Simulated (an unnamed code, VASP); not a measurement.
# InTe in two plane-wave programs, part 2 of 2

Wanted: the spread between two codes on one cell, functional and k mesh. The cell is taken from a series of runs on this material, whose earlier steps may have relaxed, scaled, displaced or heated it; both programs get it as it stands.

VASP 6.6.1 and the unnamed code.

So far: The starting structure; VASP: zone-centre phonons, PBE.

**3. The unnamed code: zone-centre phonons, PBE**

Level of this step: the unnamed code beside VASP: Kohn-Sham DFT, plane waves, PBE (unnamed code).

The unnamed code runs on its PAW soft_1 files.

The same cell, functional and mesh now go to the unnamed code, which takes its cutoff from its data sets.

The input, input.yaml:

```yaml
crystal:
  lattice:
    - [4.4270717355, 0.0, 0.0]
    - [-2.2135358677, 3.8339565873, 0.0]
    - [0.0, 0.0, 34.500008]
  atoms:
    - { symbol: In, position: [0.3333333333, 0.6666666667, 0.3597941807] }
    - { symbol: In, position: [0.3333333333, 0.6666666667, 0.2778868308] }
    - { symbol: Te, position: [0.6666666667, 0.3333333333, 0.3992073171] }
    - { symbol: Te, position: [0.6666666667, 0.3333333333, 0.2384736944] }
  periodic: [true, true, false]
kpoints:
  mp_grid: { grid: [9, 9, 1] }
hamiltonian:
  xc: pbe
  pseudopotentials: { kind: paw, paw: { folder: soft_1 } }
scf:
  occupations: { method: fixed }
output:
  eigenvalues: true
phonons:
  method: dfpt
```

Run with:

```bash
$ dft run input.yaml --threads 4 --pin off --max-ram 16384MiB --backend cpu --events-out ev --progress --plain --runs-dir out
```

Numbers of over 12 decimals in the logs are rounded to 6 here.

Log:

```text
Warning: crystal.symmetry: narrowed to the stabiliser of the run's FFT grids — unitary ops 12 → 6. A phonons.method: dfpt run fills in the rows of the dynamical matrix that it does not solve by its symmetry operations, which is exact only for operations that map its FFT grids onto themselves: filled in by any other, the frequencies could depend on the order in which like atoms are typed, or, by more than the grids' own error, on where the crystal sits among the grids' points. Excluded: 6 operations. The run can therefore solve more perturbations, solve them on more k-points, or both, and cost more. [rest of the remark cut]
Engine: dft, x86_64-unknown-linux-gnu
Pseudopotentials: kind: paw
Pseudopotential: In, paw, valence charge 13, recommended cutoff 420 eV (normal), soft_1/In.paw
Pseudopotential: Te, paw, valence charge 16, recommended cutoff 420 eV (normal), soft_1/Te.paw
Functional definition: PBE
  parameter kappa = 0.804
  parameter beta = 0.066725
  exchange = pbe_x(kappa = kappa, mu = beta*pi^2/3)
  correlation = pbe_c(beta = beta)
Crystal: 4 atoms, lattice volume = 585.576 Å³
Basis set: ecut = 420 eV, 11533 PW (Γ), exchange–correlation on 60×60×480 points (8 copies of the dense FFT grid, shifted against one another)
Bands: 35, of which v1, the nominal top of the filled ones, is band 29 counted from 1 (28 counted from 0)
Symmetry: 12 space group operations
k-points: 25 of 81 (irreducible under 2 space group operations, time reversal used)
Non-local potential: In, projectors of the file, l = 0: 2, l = 1: 2, l = 2: 2, l = 3: 1
Non-local potential: Te, projectors of the file, l = 0: 2, l = 1: 2, l = 2: 2, l = 3: 1
PAW form: soft (Blöchl's): semilocal exchange-correlation on the pseudo side does not see the compensation charge
PAW one-centre angular grid: In, 590 points (default); XC on 64 Gauss nodes
PAW one-centre angular grid: Te, 590 points (default); XC on 64 Gauss nodes
Initial density: superposition of atomic densities (neutral atoms: chi_scale 0, normalization atom)
Initial wavefunctions: pseudopotential atomic-orbital guess
Functional: x = pbe(κ = 0.804, μ = 0.219515), c = pbe(β = 0.066725)
iter 1 solved again at ethr=1.63e-3 eV; its pass at ethr=3.10e-3 eV (dr2=9.43e-1 eV) is discarded
SCF iter   1: F=—  HF=-25157.468922 eV  |F-HF|=—  |Δ(HF+E_count)|=         —  Δρ=1.01e-2  dr2=9.43e-1  ethr=1.63e-3  ⟨swp⟩=1.4  Hψ=4726  notcnv=0  defer=93
preconditioner: auto → Resta (q_TF=auto, 1.856 Å⁻¹)  ε∞=1.5  [insulator: Δε(μ)=1.230 eV  Ē_g=12.798 eV  n_scr=74 (ndim 8)  ℏωp=9.5 eV  f_vac=0.720  ε∞_Penn≈1.5  vacuum switching on, ρ_ref=1.2e-2 e/Å³]
SCF iter   2: F=—  HF=-25157.317659 eV  |F-HF|=—  |Δ(HF+E_count)|=   1.51e-1  Δρ=5.57e-3  dr2=2.88e-1  ethr=1.63e-3  ⟨swp⟩=3.8  Hψ=1525  notcnv=0  defer=100
SCF iter   3: F=—  HF=-25157.318778 eV  |F-HF|=—  |Δ(HF+E_count)|=   1.12e-3  Δρ=3.00e-3  dr2=1.93e-1  ethr=4.97e-4  ⟨swp⟩=4.1  Hψ=1815  notcnv=0  defer=100
SCF iter   4: F=—  HF=-25157.291109 eV  |F-HF|=—  |Δ(HF+E_count)|=   2.77e-2  Δρ=9.01e-4  dr2=4.11e-3  ethr=3.33e-4  ⟨swp⟩=3.0  Hψ=1087  notcnv=0  defer=100
SCF iter   5: F=—  HF=-25157.293341 eV  |F-HF|=—  |Δ(HF+E_count)|=   2.23e-3  Δρ=3.26e-4  dr2=6.98e-4  ethr=7.09e-6  ⟨swp⟩=3.6  Hψ=2010  notcnv=0  defer=100
SCF iter   6: F=—  HF=-25157.293306 eV  |F-HF|=—  |Δ(HF+E_count)|=   3.50e-5  Δρ=1.40e-4  dr2=7.39e-5  ethr=1.20e-6  ⟨swp⟩=2.4  Hψ=1437  notcnv=0  defer=100
SCF iter   7: F=—  HF=-25157.293362 eV  |F-HF|=—  |Δ(HF+E_count)|=   5.66e-5  Δρ=3.68e-5  dr2=1.36e-5  ethr=1.27e-7  ⟨swp⟩=3.1  Hψ=1759  notcnv=0  defer=100
SCF iter   8: F=—  HF=-25157.293362 eV  |F-HF|=—  |Δ(HF+E_count)|=   1.32e-7  Δρ=1.22e-5  dr2=1.37e-6  ethr=2.35e-8  ⟨swp⟩=2.3  Hψ=1550  notcnv=0  defer=100
SCF iter   9: F=—  HF=-25157.293458 eV  |F-HF|=—  |Δ(HF+E_count)|=   9.53e-5  Δρ=2.74e-6  dr2=5.06e-8  ethr=2.36e-9  ⟨swp⟩=3.1  Hψ=1722  notcnv=0  defer=98
SCF iter  10: F=—  HF=-25157.293458 eV  |F-HF|=—  |Δ(HF+E_count)|=  8.69e-10  Δρ=9.88e-7  dr2=6.78e-9  ethr=8.73e-11  ⟨swp⟩=3.0  Hψ=1661  notcnv=0  defer=98
SCF iter  11: F=-25157.293458 eV  HF=-25157.293458 eV  |F-HF|=2.91e-11  |Δ(HF+E_count)|=  4.44e-10  Δρ=1.17e-7  dr2=8.72e-11  ethr=1.00e-12  ⟨swp⟩=27.8  Hψ=10041  notcnv=0
SCF 1 converged in 11 iterations: F = -25157.293458 eV  dr2 = 8.72e-11
  greatest PAW one-centre occupation: 0.998 electrons in one spin orbital (limit 2), on the Te atom at site 3 (counted from 0), in its partial waves of l = 2
DFPT response loops at Γ: preconditioner auto → none (the input reference at scf.mixing.eps_inf says where Resta's filter doesn't serve); β = 0.50; Broyden in place of MSR1
SCF converged after 11 iterations
Free energy (F): -25157.293458 eV
Harris-Foulkes:  -25157.293458 eV  (|F-HF|=2.91e-11)
Internal energy: -25157.293458 eV  (E = F + TS)
E sigma→0 (E₀):  -25157.293458 eV
Fermi energy:    -5.376172 eV
--- Per-component energies (eV) ---
  E_band       = -1386.410229
  E_kinetic    = 777.627395
  E_local      = -113157.283424  (includes V_loc(G=0)·N_el)
  E_nonlocal   = 786.087508
  E_hartree    = 55967.100784
  E_xc         = -528.478792
  E_vxc        = -379.314483  (∫ρ·V_xc dr)
  E_paw        = -17761.714010  (= ΣΔE_a)
  E_vpaw       = -1347.729904  (= ΣTr[D̂ρ^β])
  E_aug_tail   = 0.000495  (compensation charges beyond the density's cutoff)
  E_ewald      = 48759.366588
  E_smearing   = -0.000000  (= −TS)
  E_closure    = 0.000000  (closes the sum)
  Σ components = -25157.293458   (vs F -25157.293458, Δ=0.00e0)
--- Band table (eV; the first three rows and the last of 25) ---
  k-point 0: bands = [... 25 lower, -5.9246, -5.8130, -5.8130, -5.4332, -4.2034, -3.3135, -1.7594, -1.7594, ... 2 higher]
  k-point 1: bands = [... 25 lower, -6.4029, -6.0761, -5.9453, -5.3762, -3.6568, -2.8266, -2.0376, -1.5913 (-1.5913°), ... 2 higher]
  k-point 2: bands = [... 25 lower, -6.9330, -6.4067, -6.2401, -5.5047, -3.3283, -3.0396, -1.5215, -1.3001 (-1.3001°), ... 2 higher]
  k-point 24: bands = [... 25 lower, -7.5636, -7.3043, -6.7392, -5.9931, -3.1006, -2.6061, -1.8917, -0.9951, ... 2 higher]
  ° read free of the cell's end (the report's vacuum.weakly_bound_levels)
--- Phonons (Γ-DFPT): 8 representative perturbations + reference, on 25 of 81 k-points (Σ response iterations 32) ---
  ASR residual: 1.475e-4 → 0.000e0 eV/Å²; symmetrization residual: 5.574e-5 eV/Å²
  The last average, over the group as it would stand without the narrowing to the FFT grids, took up to 9.050e-6 eV/Å² of the zone centre's force constants
  ASR residual per site (eV/Å²): 1.39e-4 1.14e-4 1.48e-4 1.28e-4
  Γ frequencies (cm⁻¹): 0.00 0.00 0.00 31.19 31.19 78.40 128.50 128.50 133.02 133.02 149.26 191.19
  non-analytic LO–TO correction: not included (Born effective charges unavailable; polar crystals: no LO–TO splitting at Γ)
```

Run time: 91 s. Hardware: 4 threads of Intel Xeon Platinum 8488C (Sapphire Rapids), shared host; peak memory 2.3 GiB.

**4. Comparison**

Known differences besides the potentials themselves: fixed occupations in the unnamed code, narrow Gaussian smearing in VASP; the unnamed code cuts the interaction across the vacuum, VASP repeats the sheet without a dipole correction; the data sets hold 58 valence electrons in the unnamed code (on its PAW soft_1 files) and 38 in VASP; the cutoff is 420 eV in the unnamed code and 500 eV in VASP. Total energies have different zeros and are not compared.

The two programs side by side:

| quantity | unnamed code | VASP | difference |
| --- | --- | --- | --- |
| optical mode 1 to 2 (cm⁻¹) | 31.2 | 31.5 | -0.3 |
| optical mode 3 (cm⁻¹) | 78.4 | 78.5 | -0.07 % |
| optical mode 4 to 5 (cm⁻¹) | 128.5 | 128.7 | -0.19 % |
| optical mode 6 to 7 (cm⁻¹) | 133.0 | 133.3 | -0.19 % |
| optical mode 8 (cm⁻¹) | 149.3 | 149.3 | +0.01 % |
| optical mode 9 (cm⁻¹) | 191.2 | 191.3 | -0.07 % |

Modes are paired by rising frequency, not by their patterns, so a pair may set unlike modes beside each other; they are those without the splitting of longitudinal modes. Where the cell holds vacuum, a pressure given here is an average over it and none of the material.

**5. What came out**

```json
{
  "r.m.s. difference of the optical zone-centre modes, each program's sorted by frequency (zone-centre phonons, PBE)": "0.23 cm⁻¹"
}
```

What this shows: The r.m.s. difference of the optical zone-centre modes, each program's sorted by frequency is 0.23 cm⁻¹ (zone-centre phonons, PBE). The data sets hold unlike numbers of valence electrons (58 in the unnamed code and 38 in VASP), so part of the differences may come from the potentials. Such differences can come from data sets, numerical settings and the points named under the comparisons, not from the functional's error against experiment.

[Lines on the potential files, build, host, timing and source positions are cut from VASP's logs without a mark.]

[Logs are printed without paths, hosts, clocks, repeated set-up lines and the standing remarks that a program may print on its own settings, such as how far it seeks lower states.]

[Hosts, paths, dates, database ids (printed as entryN), source tags and the programs' standing remarks are cut or masked in the printed files.]

[VASP runs that did not converge can be left out without a line of their own.]
